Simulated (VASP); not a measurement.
Output of a VASP run:

File OSZICAR:
```
       N       E                     dE             d eps       ncg     rms          rms(c)
DAV:   1     0.528505681808E+02    0.52851E+02   -0.62244E+03 17696   0.103E+03
DAV:   2    -0.142642119010E+02   -0.67115E+02   -0.61862E+02 17024   0.197E+02
DAV:   3    -0.155701804938E+02   -0.13060E+01   -0.12939E+01 21176   0.359E+01
DAV:   4    -0.155910082018E+02   -0.20828E-01   -0.20825E-01 22888   0.355E+00
DAV:   5    -0.155912780386E+02   -0.26984E-03   -0.26983E-03 21600   0.349E-01    0.165E+01
DAV:   6    -0.144173758768E+02    0.11739E+01   -0.10056E+01 18560   0.624E+01    0.580E+00
DAV:   7    -0.141297007590E+02    0.28768E+00   -0.12728E+00 19728   0.212E+01    0.358E+00
DAV:   8    -0.141046026620E+02    0.25098E-01   -0.17704E-02 24184   0.178E+00    0.171E+00
DAV:   9    -0.140918403614E+02    0.12762E-01   -0.35288E-03 25232   0.102E+00    0.466E-01
DAV:  10    -0.140909288783E+02    0.91148E-03   -0.63648E-04 22912   0.317E-01    0.489E-02
DAV:  11    -0.140909417842E+02   -0.12906E-04   -0.38781E-05 24064   0.978E-02    0.210E-02
DAV:  12    -0.140909388016E+02    0.29826E-05   -0.63377E-06 17936   0.266E-02    0.128E-02
DAV:  13    -0.140909383337E+02    0.46783E-06   -0.90774E-07 11304   0.130E-02
   1 F= -.14090938E+02 E0= -.14083424E+02  d E =-.150295E-01  mag=     3.1795
```

**OUTCAR**
```
------------------------ aborting loop because EDIFF is reached ----------------------------------------
  FORCE on cell =-STRESS in cart. coord.  units (eV):
  Direction    XX          YY          ZZ          XY          YZ          ZX
  --------------------------------------------------------------------------------------
  Total        0.7806590      0.7806591      0.4935912      0.0000002      0.0000000      0.0000000
  in kB       59.2361733     59.2361814     37.4535559      0.0000139      0.0000000      0.0000000
  external PRESSURE =      51.9753035 kB  Pullay stress =       0.0000000 kB
  volume of cell :       21.11
      direct lattice vectors                 reciprocal lattice vectors
     2.465573000  0.000000000  0.000000000     0.405585233  0.234164632  0.000000000
    -1.232786000  2.135249000  0.000000000     0.000000000  0.468329455  0.000000000
     0.000000000  0.000000000  4.010685000     0.000000000  0.000000000  0.249333967
 POSITION                                       TOTAL-FORCE (eV/Angst)
 -----------------------------------------------------------------------------------
     -0.00000      1.42350      1.00267        -0.000000     -0.000000      0.000000
      1.23279      0.71175      3.00801         0.000000      0.000000      0.000000
 -----------------------------------------------------------------------------------
    total drift:                               -0.000016      0.000009     -0.000038
  FREE ENERGIE OF THE ION-ELECTRON SYSTEM (eV)
  ---------------------------------------------------
  free  energy   TOTEN  =       -14.0909383337 eV

  energy  without entropy=      -14.0759088440  energy(sigma->0) =      -14.08342359

 total charge

# of ion       s       p       d       tot
------------------------------------------
    1        0.501   0.545   7.270   8.316
    2        0.501   0.545   7.270   8.316
--------------------------------------------------
tot          1.001   1.091  14.540  16.633

 magnetization (x)

# of ion       s       p       d       tot
------------------------------------------
    1       -0.015  -0.055   1.676   1.606
    2       -0.015  -0.055   1.676   1.606
--------------------------------------------------
tot         -0.030  -0.111   3.352   3.211
```
(Selected blocks of OUTCAR.)

POSCAR:
```
Co
1
    2.4655730000     0.0000000000     0.0000000000
   -1.2327860000     2.1352490000     0.0000000000
    0.0000000000     0.0000000000     4.0106850000
Co
2
Direct
  0.3333330000   0.6666670000   0.2500000000
  0.6666670000   0.3333330000   0.7500000000
```

Problem. Write an INCAR and KPOINTS that could have produced this output.

Solution. Several could match; the one computed here: the input of the run itself, PBE GGA, plane waves, VASP's PBE PAW potentials (set 64).

**INCAR**
```
ALGO=Normal
EDIFF=1E-6
ENCUT=300
GGA=PE
ISIF=2
ISMEAR=0
ISPIN=2
LASPH=.TRUE.
LCHARG=.FALSE.
LMAXMIX=4
LORBIT=11
LREAL=.FALSE.
LWAVE=.FALSE.
NELM=100
PREC=Accurate
SIGMA=0.136
SYSTEM=Co
```

File KPOINTS:
```
Automatic mesh
0
gamma
  20 20 11
```

POTCAR, in this order: Co (PBE.64 set). Program: vasp_std. The INCAR's line for the spin-polarised start is left out here.

At this cut-off the stress carries a Pulay error, which pulls relaxed volumes low. The run has a spin-polarised start.

The structure comes from a computed database's Co entry; how it stands against other phases isn't given here. The cell was not relaxed at this level.
